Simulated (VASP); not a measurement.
## Quasiparticle energies of CdS (Greenockite) in VASP

Wanted: how far GW moves the Kohn-Sham levels of CdS (Greenockite). The cell is of the wurtzite type, one of the forms listed for this formula, which need not be the common one. The start is a cell from a database of measured crystal structures.

Main program and level: VASP 6.6.1; LDA; plane waves and PAW (Cd, S), in the first sound run; inputs show where later runs differ.

The database entry behind the starting cell differs from later determinations by our own check (about 0.35 % long), so it need not match the best structure at ambient conditions.

## (1) The starting structure

It takes space group P6_3mc (No. 186, hexagonal). Conventional cell: a = 4.150 Å, b = 4.150 Å, c = 6.737 Å, α = 90.00°, β = 90.00°, γ = 120.00°. Nearest to Cd lie 4 S at 2.53 to 2.54 Å. Nearest to S lie 4 Cd at 2.53 to 2.54 Å. Farther neighbours and most contacts between anions are not listed.

Coordinates:

```cif
data_structure
_symmetry_space_group_name_H-M 'P 1'
_symmetry_Int_Tables_number 1
_cell_length_a 4.1500
_cell_length_b 4.1500
_cell_length_c 6.7370
_cell_angle_alpha 90.000
_cell_angle_beta 90.000
_cell_angle_gamma 120.000
_cell_volume 100.48
loop_
_atom_site_label
_atom_site_type_symbol
_atom_site_fract_x
_atom_site_fract_y
_atom_site_fract_z
_atom_site_occupancy
Cd1 Cd 0.66667 0.33333 0.50000 1
Cd2 Cd 0.33333 0.66667 0.00000 1
S3 S 0.66667 0.33333 0.87500 1
S4 S 0.33333 0.66667 0.37500 1
```

## (2) Relaxation

The atoms are relaxed first inside the given cell, which is kept (ISIF = 2), since band edges depend on the positions.

File INCAR:

```
SYSTEM = CdS
PREC = Accurate
ENCUT = 400
EDIFF = 1E-06
NELM = 100
ISMEAR = 0
SIGMA = 0.05
LREAL = .FALSE.
ALGO = Normal
GGA = CA
NBANDS = 24
LWAVE = .FALSE.
LCHARG = .FALSE.
KPAR = 4
IBRION = 2
NSW = 60
ISIF = 2
EDIFFG = -0.01
```

File POSCAR:

```
CdS
1.0
    4.1500000000      0.0000000000      0.0000000000
   -2.0750000000      3.5940054257      0.0000000000
    0.0000000000      0.0000000000      6.7370000000
Cd S
2 2
Direct
    0.6666666667      0.3333333333      0.5000000000
    0.3333333333      0.6666666667      0.0000000000
    0.6666666667      0.3333333333      0.8750000000
    0.3333333333      0.6666666667      0.3750000000
```

File KPOINTS:

```
Automatic mesh
0
Gamma
6 6 3
0 0 0
```

PAW data sets: Cd and S (PBE family, release 64).

Run with:

```sh
mpirun -np 4 vasp_std
```

Output:

```text
[banner, memory and clock lines left out]
running    4 mpi-ranks, on    1 nodes
 distrk:  each k-point on    1 cores,    4 groups
 distr:  one band on    1 cores,    1 groups

 POSCAR found type information on POSCAR CdS
 POSCAR found :  2 types and       4 ions
|                                                                             |
|               ----> ADVICE to this user running VASP <----                  |
|                                                                             |
|     You enforced a specific xc type in the INCAR file but a different       |
|     [... a line on the potential file left out ...]
|     I HOPE YOU KNOW WHAT YOU ARE DOING!                                     |
|                                                                             |

 LDA part: xc-table for (Slater(with rela. corr.)+CA(PZ))
 , standard interpolation
 POSCAR, INCAR and KPOINTS ok, starting setup
 FFT: planning ... GRIDC
 FFT: planning ... GRID_SOFT
 FFT: planning ... GRID
 WAVECAR not read
 entering main loop
       N       E                     dE             d eps       ncg     rms          rms(c)
DAV:   1     0.210477903144E+03    0.21048E+03   -0.15172E+04   672   0.112E+03
DAV:   2    -0.551082508673E+01   -0.21599E+03   -0.20982E+03   776   0.306E+02
DAV:   3    -0.158516617686E+02   -0.10341E+02   -0.10310E+02   792   0.703E+01
DAV:   4    -0.159482663710E+02   -0.96605E-01   -0.96576E-01   848   0.654E+00
DAV:   5    -0.159499485278E+02   -0.16822E-02   -0.16821E-02   800   0.825E-01    0.993E+00
DAV:   6    -0.148969711818E+02    0.10530E+01   -0.24605E+00   912   0.182E+01    0.789E+00
DAV:   7    -0.148810272175E+02    0.15944E-01   -0.69425E-01   776   0.472E+00    0.395E+00
DAV:   8    -0.148718268091E+02    0.92004E-02   -0.10448E-01   824   0.330E+00    0.452E-01
DAV:   9    -0.148681510855E+02    0.36757E-02   -0.21574E-02   888   0.179E+00    0.111E-01
DAV:  10    -0.148681724345E+02   -0.21349E-04   -0.11808E-03   792   0.270E-01    0.786E-02
DAV:  11    -0.148681767863E+02   -0.43519E-05   -0.77775E-05   832   0.590E-02    0.719E-02
DAV:  12    -0.148681851213E+02   -0.83350E-05   -0.37199E-05   776   0.355E-02    0.214E-02
DAV:  13    -0.148681820420E+02    0.30793E-05   -0.87611E-06   816   0.190E-02    0.951E-03
DAV:  14    -0.148681819404E+02    0.10162E-06   -0.33634E-07   472   0.475E-03
   1 F= -.14868182E+02 E0= -.14868182E+02  d E =-.148682E+02
 curvature:   0.00 expect dE= 0.000E+00 dE for cont linesearch  0.000E+00
 trial: gam= 0.00000 g(F)=  0.775E-03 g(S)=  0.000E+00 ort = 0.000E+00 (trialstep = 0.100E+01)
 search vector abs. value=  0.775E-03
 bond charge predicted
       N       E                     dE             d eps       ncg     rms          rms(c)
DAV:   1    -0.148685539223E+02   -0.37188E-03   -0.21004E-01   672   0.273E+00    0.121E-01
DAV:   2    -0.148687815019E+02   -0.22758E-03   -0.25391E-03   840   0.313E-01    0.399E-02
DAV:   3    -0.148687762005E+02    0.53014E-05   -0.22135E-05   792   0.330E-02    0.276E-02
DAV:   4    -0.148687738007E+02    0.23998E-05   -0.14368E-05   864   0.185E-02    0.533E-03
DAV:   5    -0.148687738512E+02   -0.50540E-07   -0.23648E-06   688   0.787E-03
   2 F= -.14868774E+02 E0= -.14868774E+02  d E =-.591911E-03
 trial-energy change:   -0.000592  1 .order   -0.000595   -0.000775   -0.000414
 step:   2.1476(harm=  2.1476)  dis= 0.00657  next Energy=   -14.869015 (dE=-0.833E-03)
 bond charge predicted
       N       E                     dE             d eps       ncg     rms          rms(c)
DAV:   1    -0.148687270299E+02    0.46771E-04   -0.27661E-01   672   0.313E+00    0.141E-01
DAV:   2    -0.148690263138E+02   -0.29928E-03   -0.33500E-03   840   0.359E-01    0.447E-02
DAV:   3    -0.148690194514E+02    0.68624E-05   -0.29205E-05   784   0.379E-02    0.308E-02
DAV:   4    -0.148690164131E+02    0.30383E-05   -0.18238E-05   856   0.209E-02    0.603E-03
DAV:   5    -0.148690164815E+02   -0.68459E-07   -0.30052E-06   696   0.888E-03
   3 F= -.14869016E+02 E0= -.14869016E+02  d E =-.834541E-03
 curvature:  -1.07 expect dE=-0.255E-06 dE for cont linesearch -0.255E-06
 trial: gam=-0.01721 g(F)=  0.238E-06 g(S)=  0.000E+00 ort = 0.136E-04 (trialstep = 0.123E+01)
 search vector abs. value=  0.173E-09
 reached required accuracy - stopping structural energy minimisation
```

Wall time 15 s (4 MPI ranks of AMD EPYC 7R43, shared host); peak memory 0.55 GiB.

The logs omit lines about the potential files and the build; timing stands in the text.

From OUTCAR (step 2):

```text
ion  position               nearest neighbor table
   1  0.667  0.333  0.500-   3 2.53   4 2.54   4 2.54   4 2.54
   2  0.333  0.667  0.000-   4 2.53   3 2.54   3 2.54   3 2.54
   3  0.667  0.333  0.875-   1 2.53   2 2.54   2 2.54   2 2.54
   4  0.333  0.667  0.375-   2 2.53   1 2.54   1 2.54   1 2.54

  LATTYP: Found a hexagonal cell.
 ALAT       =     4.1500000000
 C/A-ratio  =     1.6233734940

 Subroutine GETGRP returns: Found 12 space group operations
 (whereof  6 operations were pure point group operations)

The static configuration has the point symmetry C_3v.
 The point group associated with its full space group is C_6v.

 Found     14 irreducible k-points:

   k-points           NKPTS =     14   k-points in BZ     NKDIM =     14   number of bands    NBANDS=     24

   dimension x,y,z NGX =    28 NGY =   28 NGZ =   48
   dimension x,y,z NGXF=    56 NGYF=   56 NGZF=   96

   ENCUT  =  400.0 eV  29.40 Ry    5.42 a.u.   6.77  6.77 10.99*2*pi/ulx,y,z

   NELECT =      36.0000    total number of electrons

 k-points in reciprocal lattice and weights: Automatic mesh
   0.00000000  0.00000000  0.00000000       0.009
   0.16666667  0.00000000  0.00000000       0.056
   0.33333333 -0.00000000  0.00000000       0.056
   0.50000000 -0.00000000  0.00000000       0.028
   0.16666667  0.16666667  0.00000000       0.056
   0.33333333  0.16666667  0.00000000       0.111
   0.33333333  0.33333333  0.00000000       0.019
   0.00000000  0.00000000  0.33333333       0.019
   0.16666667  0.00000000  0.33333333       0.111
[...]
0.33333333  0.16666667  0.33333333       0.222
   0.33333333  0.33333333  0.33333333       0.037

 average (electrostatic) potential at core
       1 -39.3401       2 -39.3401       3 -89.3913       4 -89.3913

 E-fermi :   1.2029

 k-point     1 :       0.0000    0.0000    0.0000
  band No.  band energies     occupation
    ...
     14       0.1795      2.00000
     15       0.1795      2.00000
     16       0.9077      2.00000
     17       0.9472      2.00000
     18       0.9472      2.00000
     19       1.8811      0.00000
     20       3.4846      0.00000
     21       7.2370      0.00000
     22       7.2370      0.00000
     23       7.5771      0.00000
    ...

 k-point     2 :       0.1667    0.0000    0.0000
  band No.  band energies     occupation
    ...
     14      -0.8237      2.00000
     15      -0.3191      2.00000
     16      -0.1431      2.00000
     17       0.7028      2.00000
     18       0.7553      2.00000
     19       3.0855      0.00000
     20       4.3782      0.00000
     21       6.5026      0.00000
     22       7.5785      0.00000
     23       7.6124      0.00000
    ...

 k-point     3 :       0.3333   -0.0000    0.0000
  band No.  band energies     occupation
    ...
     14      -2.0725      2.00000
     15      -1.6421      2.00000
     16      -0.6996      2.00000
     17       0.1139      2.00000
     18       0.3709      2.00000
     19       4.1677      0.00000
     20       4.7275      0.00000
     21       6.1256      0.00000
     22       6.9577      0.00000
     23       7.8823      0.00000
    ...

  Total       -1.8446875     -1.8446875     -1.7354379      0.0000000      0.0000000      0.0000000
  in kB      -29.4130473    -29.4130473    -27.6710912      0.0000000      0.0000000      0.0000000
  external PRESSURE =     -28.8323953 kB  Pullay stress =       0.0000000 kB

  energy-cutoff  :      400.00
  volume of cell :      100.48
      direct lattice vectors                 reciprocal lattice vectors
     4.150000000  0.000000000  0.000000000     0.240963855  0.139120547  0.000000000
    -2.075000000  3.594005426  0.000000000     0.000000000  0.278241094  0.000000000
     0.000000000  0.000000000  6.737000000     0.000000000  0.000000000  0.148434021

 POSITION                                       TOTAL-FORCE (eV/Angst)
 -----------------------------------------------------------------------------------
      2.07500      1.19800      3.36193        -0.000000      0.000000     -0.001110
     -0.00000      2.39600      6.73043         0.000000      0.000000     -0.001110
      2.07500      1.19800      5.90144         0.000000     -0.000000      0.001110
     -0.00000      2.39600      2.53294        -0.000000      0.000000      0.001110
 -----------------------------------------------------------------------------------
    total drift:                               -0.000000      0.000000     -0.000493

  FREE ENERGIE OF THE ION-ELECTRON SYSTEM (eV)
  ---------------------------------------------------
  free  energy   TOTEN  =       -14.8690164815 eV

  energy  without entropy=      -14.8690164815  energy(sigma->0) =      -14.86901648

 reached required accuracy - stopping structural energy minimisation

[... 3 further parts left out ...]
```

CONTCAR:

```
CdS
   1.00000000000000
     4.1500000000000004    0.0000000000000000    0.0000000000000000
    -2.0750000000000002    3.5940054256999998    0.0000000000000000
     0.0000000000000000    0.0000000000000000    6.7370000000000001
  Cd              S
     2     2
Direct
     0.6666666667000030    0.3333333332999970    0.4990251039852030
     0.3333333332999970    0.6666666667000030    0.9990251039852031
     0.6666666667000030    0.3333333332999970    0.8759748960147969
     0.3333333332999970    0.6666666667000030    0.3759748960147970
```

The PAW data sets were made with PBE, though LDA sets exist; this is a small mismatch. The run keeps the 12 symmetry operations of its start, so it cannot find a distortion of lower symmetry.

Step by step:

```
step  energy less that of the first step (eV)  largest force (eV/Å)
   1                                   0.0000                0.0634
   2                                  -0.0006                0.0339
   3                                  -0.0008                0.0011
```

The relaxed structure:

```
Cd S
1.0
     4.15000    0.00000    0.00000
    -2.07500    3.59401    0.00000
     0.00000    0.00000    6.73700
Cd S
2 2
Direct
  0.66667 0.33333 0.49903
  0.33333 0.66667 0.99903
  0.66667 0.33333 0.87597
  0.33333 0.66667 0.37597
```

Numbers from this step:

```yaml
free_energy_toten: -14.87 eV
fermi_energy: 1.203 eV
pressure: -2.883 GPa
```

At LDA, with these data sets, the largest force is down to 0.0011 eV/Å.

(Part 1 of 4 ends here.)

[Lines on the potential files, build, host, timing and source positions are cut from VASP's logs without a mark.]

[Logs are printed without paths, hosts, clocks, repeated set-up lines and the standing remarks that a program may print on its own settings, such as how far it seeks lower states.]

[Hosts, paths, dates, database ids (printed as entryN), source tags and the programs' standing remarks are cut or masked in the printed files.]

[Pressures printed for these runs are not shown converged in the cutoff: they can be off by several GPa and have the wrong sign.]

[In band tables of VASP the shares of atoms and orbitals are scaled to a sum of 1 inside the atoms' spheres.]
